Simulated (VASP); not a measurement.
Consider the following.

```
CELL_PARAMETERS angstrom
      0.00000     2.26000     2.26000
      2.26000     0.00000     2.26000
      2.26000     2.26000     0.00000
ATOMIC_POSITIONS crystal
  Ga 0.00000 0.00000 0.00000
  N  0.25000 0.25000 0.25000
```

All values below come from G0W0 on PBE orbitals, VASP's PBE PAW potentials (set 64) (plane waves; VASP 6.6.1). Run with PREC = Normal, 500 eV cut-off, 4×4×4 Γ-centred mesh, Gaussian smearing of 0.010 eV, potentials Ga_d_GW N_GW_new.

The mesh is coarse and the basis finite, so the quasiparticle values are not converged.

**Question.** The job: GaN (zinc blende), 2 atoms, G0W0@PBE, GW step alone, from stored PBE orbitals (320 bands, 64 frequency points, 300 eV cut-off for the response function, spectral method), 500 eV, 4×4×4 Γ-centred mesh. Roughly how much core time does it take on a busy server core?

**Answer.** About 10 core-minutes (one run on a shared machine, a rough figure). It had 8 irreducible k-points, 320 bands and up to 604 plane waves. The PBE orbitals were read from an earlier run, so this step had no self-consistency cycle of its own.

The compound is GaN in the zinc blende structure, a metastable form; wurtzite is the usual one. The cell was not relaxed at this level. The k-mesh is coarse (spacing up to 0.60 per Å, 2π included), so the numbers may not be converged in it.
